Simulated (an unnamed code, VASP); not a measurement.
# Si14C13 (Si_C): VASP beside the unnamed code, part 2 of 2

One calculation is typed for both programs; each brings its own data sets. How far apart do they land? Of the first pair: The cell is taken from a series of runs on this material, whose earlier steps may have relaxed, scaled, displaced or heated it; both programs get it as it stands.

VASP 6.6.1 and the unnamed code.

So far. Step 2 (VASP: single point, r2SCAN, pair 1): The run ends at a pressure of 12.77 GPa, with forces up to 0.036 eV/Å.

## (5) the unnamed code: relaxation, r2SCAN

Level of this step: the unnamed code beside VASP: Kohn-Sham DFT, plane waves, r2SCAN (unnamed code).

The two programs are compared at the cell with which this relaxation starts, whose forces are those of its first step.

The structure compared here is the start of the unnamed-code relaxation; VASP solves that cell, so the two are compared at the walk's first step.

File input.yaml:

```yaml
crystal:
  lattice:
    - [0.0, 6.53484224, 6.53484224]
    - [6.53484224, 0.0, 6.53484224]
    - [6.53484224, 6.53484224, 0.0]
  atoms:
    - { symbol: Si, position: [0.0, 0.0, 0.0] }
    - { symbol: C, position: [0.08333333, 0.08333333, 0.08333333] }
    - { symbol: Si, position: [0.0, 0.0, 0.33333333] }
    - { symbol: C, position: [0.08333333, 0.08333333, 0.41666667] }
    - { symbol: Si, position: [0.0, 0.0, 0.66666667] }
    - { symbol: C, position: [0.08333333, 0.08333333, 0.75] }
    - { symbol: Si, position: [0.0, 0.33333333, 0.0] }
    - { symbol: C, position: [0.08333333, 0.41666667, 0.08333333] }
    - { symbol: Si, position: [0.0, 0.33333333, 0.33333333] }
    - { symbol: C, position: [0.08333333, 0.41666667, 0.41666667] }
    - { symbol: Si, position: [0.0, 0.33333333, 0.66666667] }
    - { symbol: C, position: [0.08333333, 0.41666667, 0.75] }
    - { symbol: Si, position: [0.0, 0.66666667, 0.0] }
    - { symbol: C, position: [0.08333333, 0.75, 0.08333333] }
    - { symbol: Si, position: [0.0, 0.66666667, 0.33333333] }
    - { symbol: C, position: [0.08333333, 0.75, 0.41666667] }
    - { symbol: Si, position: [0.0, 0.66666667, 0.66666667] }
    - { symbol: C, position: [0.08333333, 0.75, 0.75] }
    - { symbol: Si, position: [0.33333333, 0.0, 0.0] }
    - { symbol: C, position: [0.41666667, 0.08333333, 0.08333333] }
    - { symbol: Si, position: [0.33333333, 0.0, 0.33333333] }
    - { symbol: C, position: [0.41666667, 0.08333333, 0.41666667] }
    - { symbol: Si, position: [0.33333333, 0.0, 0.66666667] }
    - { symbol: C, position: [0.41666667, 0.08333333, 0.75] }
    - { symbol: Si, position: [0.33333333, 0.33333333, 0.0] }
    - { symbol: C, position: [0.41666667, 0.41666667, 0.08333333] }
    - { symbol: Si, position: [0.33333333, 0.33333333, 0.33333333] }
    - { symbol: Si, position: [0.41666667, 0.41666667, 0.41666667] }
    - { symbol: Si, position: [0.33333333, 0.33333333, 0.66666667] }
    - { symbol: C, position: [0.41666667, 0.41666667, 0.75] }
    - { symbol: Si, position: [0.33333333, 0.66666667, 0.0] }
    - { symbol: C, position: [0.41666667, 0.75, 0.08333333] }
    - { symbol: Si, position: [0.33333333, 0.66666667, 0.33333333] }
    - { symbol: C, position: [0.41666667, 0.75, 0.41666667] }
    - { symbol: Si, position: [0.33333333, 0.66666667, 0.66666667] }
    - { symbol: C, position: [0.41666667, 0.75, 0.75] }
    - { symbol: Si, position: [0.66666667, 0.0, 0.0] }
    - { symbol: C, position: [0.75, 0.08333333, 0.08333333] }
    - { symbol: Si, position: [0.66666667, 0.0, 0.33333333] }
    - { symbol: C, position: [0.75, 0.08333333, 0.41666667] }
    - { symbol: Si, position: [0.66666667, 0.0, 0.66666667] }
    - { symbol: C, position: [0.75, 0.08333333, 0.75] }
    - { symbol: Si, position: [0.66666667, 0.33333333, 0.0] }
    - { symbol: C, position: [0.75, 0.41666667, 0.08333333] }
    - { symbol: Si, position: [0.66666667, 0.33333333, 0.33333333] }
    - { symbol: C, position: [0.75, 0.41666667, 0.41666667] }
    - { symbol: Si, position: [0.66666667, 0.33333333, 0.66666667] }
    - { symbol: C, position: [0.75, 0.41666667, 0.75] }
    - { symbol: Si, position: [0.66666667, 0.66666667, 0.0] }
    - { symbol: C, position: [0.75, 0.75, 0.08333333] }
    - { symbol: Si, position: [0.66666667, 0.66666667, 0.33333333] }
    - { symbol: C, position: [0.75, 0.75, 0.41666667] }
    - { symbol: Si, position: [0.66666667, 0.66666667, 0.66666667] }
    - { symbol: C, position: [0.75, 0.75, 0.75] }
  host:
    repeats: [3, 3, 3]
    atoms:
      - { symbol: Si, position: [0.0, 0.0, 0.0] }
      - { symbol: C, position: [0.25, 0.25, 0.25] }
basis:
  ecutwfc: 500
  xc_grid: 2
hamiltonian:
  xc: r2scan
kpoints:
  mp_grid: { grid: [2, 2, 2], shift: [0.5, 0.5, 0.5] }
scf:
  occupations: { method: fixed }
  max_iter: 100
output:
  forces: true
  charged_corrections:
    epsilon: 7.01
    static_epsilon: 10.34
    defect_position: [0.416667, 0.416667, 0.416667]
relax:
  f_tol: 0.02
  max_steps: 80
  random_displacement: { amplitude: 0.05, seed: 5665 }
checkpoint:
  write: "../q0.relax.run"
  compress: false
  write_wavefunctions: true
  write_every: 100000
```

Started as:

```
dft run input.yaml --threads 4 --pin off --max-ram 7536MiB --backend cpu --events-out ev --progress --plain --runs-dir out
```

Numbers of over 12 decimals in the logs are rounded to 6 here.

What it wrote:

```text
[...]
Crystal: 54 atoms, lattice volume = 558.130 Å³
Basis set: ecut = 500 eV, 14163 PW (Γ), exchange–correlation on 144×144×144 points (8 copies of the dense FFT grid, shifted against one another)
Bands: 162, of which v1, the nominal top of the filled ones, is band 108 counted from 1 (107 counted from 0)
Symmetry: 1 space group operations
k-points: 4 of 8 (time reversal used)
[...]
- { symbol: Si, position: [-0.000155969, 0.666845, 0.332787] }
    - { symbol: C, position: [0.077725, 0.755081, 0.416643] }
[...]
- { symbol: Si, position: [0.667107, 0.333061, 0.666550] }
    - { symbol: C, position: [0.750135, 0.416736, 0.749599] }
    - { symbol: Si, position: [0.667129, 0.666856, -0.000732866] }
    - { symbol: C, position: [0.750189, 0.749921, 0.082991] }
    - { symbol: Si, position: [0.667116, 0.666861, 0.332760] }
    - { symbol: C, position: [0.750149, 0.749903, 0.416431] }
    - { symbol: Si, position: [0.666842, 0.666594, 0.666285] }
    - { symbol: C, position: [0.750157, 0.749904, 0.749583] }
```

The job ended after 2 min (4 threads of Arm Neoverse V1, shared host; peak memory 2.7 GiB).

## (6) VASP: single point, r2SCAN, start cell, pair 2

The same cell, functional and mesh now go to VASP, with its own data sets.

File INCAR:

```
SYSTEM = Si14C13
PREC = Accurate
ENCUT = 580
EDIFF = 1E-06
NELM = 120
ISMEAR = 0
SIGMA = 0.01
LREAL = Auto
ALGO = Normal
METAGGA = R2SCAN
LASPH = .TRUE.
NBANDS = 152
LORBIT = 11
LWAVE = .FALSE.
LCHARG = .FALSE.
ISIF = 2
ISYM = 0
GGA_COMPAT = .FALSE.
EFERMI = MIDGAP
LMIXTAU = .TRUE.
KPAR = 4
```

File POSCAR:

```
Si14C13
1.0
    0.0000000000      6.5348422423      6.5348422423
    6.5348422423      0.0000000000      6.5348422423
    6.5348422423      6.5348422423      0.0000000000
Si C
28 26
Direct
    0.0041098161      0.0003164575      0.0017715806
    0.0034578494      0.0041723272      0.3297030625
    0.0029881364      0.9963667065      0.6627345909
    0.9981175521      0.3347625572      0.0053673063
    0.0043174722      0.3349103037      0.3272204471
    0.0041371312      0.3357621223      0.6607407402
    0.0007788252      0.6604186207      0.0013306366
    0.9993815459      0.6726857875      0.3325496499
    0.9996250101      0.6614351716      0.6667026285
    0.3280496943      0.0051927803      0.9986933120
    0.3375926944      0.9968384853      0.3366445460
    0.3274789843      0.9994638738      0.6711965396
    0.3307141810      0.3332793538      0.9964322016
    0.3306042319      0.3286295859      0.3378703599
    0.4118833172      0.4155668032      0.4166802195
    0.3286460362      0.3318066328      0.6725062116
    0.3367447015      0.6630578581      0.9959840653
    0.3320337232      0.6616272956      0.3341188538
    0.3368164706      0.6700225251      0.6608221499
    0.6693262573      0.9966829345      0.9958426693
    0.6709802375      0.0033000032      0.3297014557
    0.6717684739      0.0021627148      0.6621830856
    0.6690442306      0.3380988275      0.9979561098
    0.6682937917      0.3388449817      0.3298969463
    0.6627290054      0.3393302268      0.6640632381
    0.6633459293      0.6624337420      0.0045075304
    0.6604846513      0.6671778504      0.3347572778
    0.6608780809      0.6714974650      0.6663583968
    0.0770502150      0.0834619995      0.0861769847
    0.0860033768      0.0798572453      0.4126534964
    0.0820652558      0.0807386744      0.7473085530
    0.0854149923      0.4173001274      0.0769696469
    0.0771813582      0.4208823868      0.4183588369
    0.0830206729      0.4105967521      0.7539758142
    0.0783272925      0.7554204550      0.0845428978
    0.0897417992      0.7493226796      0.4132573366
    0.0882133001      0.7443956288      0.7515985571
    0.4225064504      0.0810913225      0.0789907363
    0.4176595086      0.0797928979      0.4225108882
    0.4205187207      0.0843040244      0.7515340567
    0.4144294383      0.4123541013      0.0840112094
    0.4166130412      0.4207790178      0.7520566401
    0.4214381768      0.7527191656      0.0791849261
    0.4139888768      0.7555362191      0.4181216468
    0.4185778170      0.7459261937      0.7553213707
    0.7441535418      0.0871191651      0.0863517403
    0.7549417900      0.0783026554      0.4188098807
    0.7523359888      0.0771594755      0.7499691375
    0.7497550543      0.4202832904      0.0861038383
    0.7465936161      0.4230011066      0.4140784735
    0.7496141174      0.4132040071      0.7475084813
    0.7483111786      0.7455245772      0.0835291014
    0.7557023287      0.7466200895      0.4130657482
    0.7516228882      0.7545438462      0.7497668373
```

File KPOINTS:

```
Points of the shifted mesh
8
Reciprocal
 0.2500000000  0.2500000000  0.2500000000 1
 0.2500000000  0.2500000000  0.7500000000 1
 0.2500000000  0.7500000000  0.2500000000 1
 0.2500000000  0.7500000000  0.7500000000 1
 0.7500000000  0.2500000000  0.2500000000 1
 0.7500000000  0.2500000000  0.7500000000 1
 0.7500000000  0.7500000000  0.2500000000 1
 0.7500000000  0.7500000000  0.7500000000 1
```

PAW data sets: Si and C (PBE family, release 64).

Started as:

```
mpirun -np 8 vasp_std
```

What it wrote:

```text
[banner, memory and clock lines left out]
running    8 mpi-ranks, on    1 nodes
[...]
[... a notice as in an earlier step ...]

 [... a notice as in an earlier step ...]

 LDA part: xc-table for (None), standard interpolation
 POSCAR, INCAR and KPOINTS ok, starting setup
[...]
entering main loop
       N       E                     dE             d eps       ncg     rms          rms(c)
DAV:   1     0.575367845819E+03    0.57537E+03   -0.10834E+05  2432   0.145E+03
DAV:   2    -0.513129442511E+03   -0.10885E+04   -0.10266E+04  2984   0.245E+02
DAV:   3    -0.587761296583E+03   -0.74632E+02   -0.73800E+02  2992   0.592E+01
DAV:   4    -0.589308514602E+03   -0.15472E+01   -0.15418E+01  2984   0.933E+00
[...]
DAV:  23    -0.510010968115E+03   -0.23914E-04   -0.28999E-05  2736   0.156E-02    0.210E-02
DAV:  24    -0.510010973654E+03   -0.55397E-05   -0.65826E-06  2880   0.709E-03    0.675E-03
DAV:  25    -0.510010974215E+03   -0.56085E-06   -0.39008E-07  1408   0.215E-03
   1 F= -.51001097E+03 E0= -.51001097E+03  d E =0.000000E+00
```

Parts of OUTCAR (step 6):

```text
  Total       31.9090150     32.1157462     33.0738648      0.8024474     -0.4709158      1.0429210
  in kB       91.5985632     92.1920093     94.9424009      2.3035193     -1.3518189      2.9938269
  external PRESSURE =      92.9109911 kB  Pullay stress =       0.0000000 kB

 POSITION                                       TOTAL-FORCE (eV/Angst)
 -----------------------------------------------------------------------------------
      0.01364      0.03843      0.02892        -0.296498     -2.048690     -1.274315
      2.18182      2.17715      0.04986        -0.463055      0.372413     -1.574078
     10.84197      4.35039      6.53063         0.404829      0.095677     -0.572413
      2.22269      6.55762      8.71016        -1.115367     -1.021972     -0.466397
      4.32692      2.16655      2.21680         0.824825      0.132632     -0.837957
      6.51199      4.34487      2.22119         0.360505     -0.025330     -1.869233
      4.32443      0.01379      4.32082         1.237980     -0.800431      1.073969
      6.56905      8.70396     10.92670        -0.674492      0.080882     -0.293529
      8.67917     10.88919     10.85477         0.586161      0.218348      0.870908
      6.56024      8.67006      2.17769        -0.621636      1.297355      0.220508
      8.71410      4.40603      8.72030        -0.138992     -1.272597      0.758494
     10.91750      6.52619      8.67136        -0.266576      0.920445      0.788425
      8.68946      8.67269      4.33909        -0.196269      1.494873      0.631066
      4.35547      4.36838      4.30799        -6.844862     -7.109999     -6.286870
[...]
-----------------------------------------------------------------------------------
    total drift:                                0.001141      0.018570     -0.000432

  FREE ENERGIE OF THE ION-ELECTRON SYSTEM (eV)
  ---------------------------------------------------
  free  energy   TOTEN  =      -510.0109742152 eV

  energy  without entropy=     -510.0109742152  energy(sigma->0) =     -510.01097422

[... 1 part as in an earlier step ...]
```

The run ends at a pressure of 9.29 GPa, with forces up to 13 eV/Å.

## (7) Differences

Forces on 7 of the 54 atoms, those with the largest forces and the largest differences (eV/Å; atoms numbered as in POSCAR):

```tsv
atom	unnamed code x, y, z	VASP x, y, z
Si1	-0.298, -2.057, -1.281	-0.296, -2.049, -1.274
Si14	-6.903, -7.166, -6.348	-6.845, -7.110, -6.287
Si15	-0.458, 3.623, -0.118	-0.447, 3.577, -0.111
Si16	4.963, 5.601, -4.134	4.928, 5.562, -4.100
Si18	6.908, -6.788, 8.303	6.852, -6.728, 8.242
Si24	-4.950, 5.658, 3.918	-4.916, 5.625, 3.887
Si26	0.115, -0.668, 1.904	0.115, -0.660, 1.896
```

The forces differ by 14 meV/Å r.m.s., which is 0.8 % of the r.m.s. force of 1.845 eV/Å (both taken over all components).

## (8) the unnamed code: relaxation, r2SCAN

This run makes the geometry at which the two programs are then compared.

The structure compared here is the end of the unnamed-code relaxation.

This is the run of step 5 again, met here at its other cell.

## (9) VASP: single point, r2SCAN, relaxed atoms in a fixed cell, pair 3

The same cell, functional and mesh now go to VASP, with its own data sets.

INCAR is that of step 6.

File POSCAR:

```
Si14C13
1.0
    0.0000000000      6.5348422400      6.5348422400
    6.5348422400      0.0000000000      6.5348422400
    6.5348422400      6.5348422400      0.0000000000
Si C
28 26
Direct
    0.0002636910      0.0000084971      0.9997037213
    0.9997575439      0.9995023500      0.3333776232
    0.0002660931      0.0000108993      0.6660375615
    0.9997545266      0.3336824649      0.9992079135
    0.9997834072      0.3336426191      0.3333465669
    0.9998439710      0.3330720714      0.6665541888
    0.0002788774      0.6663401930      0.9997134920
    0.9998542736      0.6668418105      0.3327834226
    0.9998431868      0.6668540945      0.6665489382
    0.3339376588      0.9994993326      0.9992079135
    0.3338978130      0.9995282134      0.3333465669
    0.3333272652      0.9995887772      0.6665541888
    0.3338859342      0.3336307403      0.9992459524
    0.3230634516      0.3228082578      0.3225469096
    0.4168429963      0.4165878024      0.4163262566
    0.3230278402      0.3227726463      0.6976269067
    0.3333447376      0.6668294497      0.9992990439
    0.3230777082      0.6978941226      0.3224731116
    0.3333217000      0.6668502013      0.6665437697
    0.6665953869      0.0000236835      0.9997134920
    0.6670970044      0.9995990798      0.3327834226
    0.6671092884      0.9995879928      0.6665489382
    0.6670846436      0.3330895438      0.9992990439
    0.6981493165      0.3228225144      0.3224731116
    0.6671053952      0.3330665062      0.6665437697
    0.6671205820      0.6668653882      0.9992671337
    0.6671157656      0.6668605718      0.3327602913
    0.6668454551      0.6665902612      0.6662848563
    0.0836459112      0.0833907173      0.0830860878
    0.0836414874      0.0833862935      0.4159515453
    0.0835606844      0.0833054906      0.7496087819
    0.0836383509      0.4162530881      0.0830922963
    0.0777137380      0.4169414264      0.4166438474
    0.0776851741      0.4169544009      0.7548131122
    0.0835689508      0.7499125722      0.0830066200
    0.0777263473      0.7550833512      0.4166456167
    0.0835590867      0.7499210030      0.7496170068
    0.4165082820      0.0833831571      0.0830922963
    0.4171966203      0.0774585441      0.4166438474
    0.4172095948      0.0774299802      0.7548131122
    0.4171717794      0.4169165855      0.0771971037
    0.4171798099      0.4169246160      0.7547761248
    0.4172097821      0.7551154559      0.0771339373
    0.4171943303      0.7550465912      0.4166274202
    0.4169919913      0.7498840332      0.7495948411
    0.7501677660      0.0833137569      0.0830066200
    0.7553385452      0.0774711535      0.4166456167
    0.7501761969      0.0833038929      0.7496170068
    0.7553706498      0.4169545882      0.0771339373
    0.7553017850      0.4169391365      0.4166274202
    0.7501392272      0.4167367974      0.7495948411
    0.7501824348      0.7499272410      0.0829912164
    0.7501532878      0.7498980940      0.4164312566
    0.7501580383      0.7499028444      0.7495828556
```

KPOINTS is that of step 6.

Started as:

```
mpirun -np 8 vasp_std
```

What it wrote:

```text
[... set-up lines as in an earlier step ...]
 entering main loop
       N       E                     dE             d eps       ncg     rms          rms(c)
DAV:   1     0.570106977671E+03    0.57011E+03   -0.10835E+05  2432   0.145E+03
DAV:   2    -0.519001293047E+03   -0.10891E+04   -0.10276E+04  2976   0.245E+02
DAV:   3    -0.594060730638E+03   -0.75059E+02   -0.74255E+02  2992   0.594E+01
DAV:   4    -0.595601096179E+03   -0.15404E+01   -0.15348E+01  2976   0.933E+00
[...]
DAV:  24    -0.515921910773E+03    0.39722E-05   -0.82706E-06  2944   0.761E-03    0.220E-02
DAV:  25    -0.515921914609E+03   -0.38351E-05   -0.27321E-06  2160   0.555E-03    0.443E-03
DAV:  26    -0.515921914390E+03    0.21840E-06   -0.51564E-07  1456   0.193E-03
   1 F= -.51592191E+03 E0= -.51592191E+03  d E =0.000000E+00
```

OUTCAR, selected parts (step 9):

```text
  Total       21.9865684     21.9908682     21.9966226     -0.4520927     -0.4531668     -0.4532868
  in kB       63.1150186     63.1273619     63.1438806     -1.2977851     -1.3008685     -1.3012128
  external PRESSURE =      63.1287537 kB  Pullay stress =       0.0000000 kB

 POSITION                                       TOTAL-FORCE (eV/Angst)
 -----------------------------------------------------------------------------------
      6.53296      6.53463      0.00178         0.003185      0.001445     -0.001366
      8.71016      8.71183     13.06485        -0.003045     -0.002499     -0.013809
      4.35252      4.35419      0.00181         0.002566      0.002377     -0.000105
      8.71023     13.06290      8.71380        -0.004657     -0.011269     -0.002039
      4.35867      8.71179      8.71373         0.005347      0.000742      0.000209
      6.53240     10.88965      8.71040         0.002552      0.001537     -0.000810
     10.88740      6.53479      4.35625         0.001654     -0.001069      0.002776
      6.53239      8.70858     10.89160         0.002420     -0.001232      0.004221
      8.71358     10.88961     10.89160         0.001314     -0.001930     -0.002486
     13.06124      8.71190      8.71380        -0.010757     -0.004245     -0.001264
      8.71013      4.36034      8.71373         0.000497      0.005557      0.000684
     10.88798      6.53407      8.71040         0.000158      0.003131     -0.000192
      8.71014      8.71181      4.36212         0.001527      0.001220      0.007405
      4.21729      4.21896      4.22067         0.008087      0.008168      0.010297
[...]
-----------------------------------------------------------------------------------
    total drift:                               -0.005109     -0.006130     -0.010689

  FREE ENERGIE OF THE ION-ELECTRON SYSTEM (eV)
  ---------------------------------------------------
  free  energy   TOTEN  =      -515.9219143902 eV

  energy  without entropy=     -515.9219143902  energy(sigma->0) =     -515.92191439

[... 1 further part left out ...]
```

The run ends at a pressure of 6.31 GPa, with forces up to 0.025 eV/Å.

## (10) Comparison

Compared:

```tsv
quantity	unnamed code	VASP	difference
gap on the k mesh (eV)	1.557	1.567	-0.010
```

The largest component of a force difference here is 24 meV/Å. A gap on the mesh is an upper bound, since the band edges may lie between its points.

## (11) What came out

```
difference in gap on the k mesh (single point, r2SCAN, pair 1)                                : -0.0014 eV
r.m.s. force difference (single point, r2SCAN, start cell, pair 2)                            : 0.76 % of the r.m.s. force
difference in gap on the k mesh (single point, r2SCAN, relaxed atoms in a fixed cell, pair 3) : -0.010 eV
```

What this shows: The r.m.s. force difference is 0.76 % of the r.m.s. force (single point, r2SCAN, start cell, pair 2), within the 3 % picked in this series as the mark of a large difference. Such differences can come from data sets, numerical settings and the points named under the comparisons, not from the functional's error against experiment.

[Lines on the potential files, build, host, timing and source positions are cut from VASP's logs without a mark.]

[Logs are printed without paths, hosts, clocks, repeated set-up lines and the standing remarks that a program may print on its own settings, such as how far it seeks lower states.]

[Hosts, paths, dates, database ids (printed as entryN), source tags and the programs' standing remarks are cut or masked in the printed files.]

[VASP runs that did not converge can be left out without a line of their own.]
